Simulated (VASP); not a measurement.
VASP runs on PtS2 (atoms displaced from the space group 164 structure) share one base input (PBE GGA, plane waves, VASP's PBE PAW potentials (set 64)) and change the settings named in each case.

### POSCAR
```
PtS2
10.0498580
  0.1744494300  -0.3077984783   0.0000000000
  0.1744494300   0.3077984783   0.0000000000
  0.0000000000   0.0000000000   0.5000000000
Pt S
1 2
Cartesian
  0.0000000000   0.0000000000   0.0000000000
  0.1744494300   0.1025996980   0.1150000000
  0.1824475875  -0.1025996980   0.3850000000
```

### KPOINTS
```
Regular mesh
0
gamma
7 7 4
0 0 0
```

### INCAR
```
# general
SYSTEM =PtS2
PREC   =Accurate
ENCUT  =400   # plane-wave cut-off (eV)
LREAL  =F   # projection in real space or not
LASPH  =T

# electronic loop
EDIFF  =1E-6   # SCF stop (eV)
NELM   =100
ALGO   =Normal   # blocked Davidson
LMAXMIX=6   # l cut-off of mixed one-centre charges

# smearing
ISMEAR =0   # Gaussian
SIGMA  =0.05

# functional
GGA    =PE   # PBE

# ions
ISIF   =2   # forces and stress, cell fixed

# output
LWAVE  =F
LCHARG =F
```

POTCAR, in this order: Pt S (PBE.64 set). Program: vasp_std.

```csv
change,largest force (eV/Å),electronic steps
base run,1.522,14
"AMIX = 0.05, BMIX = 3.0, IMIX = 1",1.507,90
"AMIX = 0.2, BMIX = 1.0, IMIX = 4",1.521,15
"AMIX = 0.6, BMIX = 0.0001, IMIX = 4",1.521,15
"AMIX = 0.1, BMIX = 0.0001, IMIX = 1",1.521,47
"AMIX = 0.1, BMIX = 0.0001, IMIX = 4",1.521,16
```

Q: Mixing settings shouldn't change a converged result. Why does one run's largest force stand apart from the others?

A: 
The run with AMIX = 0.05, BMIX = 3.0 and IMIX = 1 mixes in so little of the new density at each step that the energy change fell below EDIFF before the density was self-consistent. Its force of 1.507 eV/Å is an artefact of this early stop. The other runs agree on about 1.52 eV/Å.

Unless said otherwise, spin-orbit coupling is left out, though it shifts the bands of the heavy elements here.

Left out are runs that ran out of time, are held back, or changed the cell or the kind of run, fixed moments of cells without a moment, rows past the twelfth, gaps on odd meshes, pressures of charged cells and columns that move by less than the noise.

The compound is PtS2 in the 1T layered structure. The cell was not relaxed at this level, it is distorted from the ideal structure.
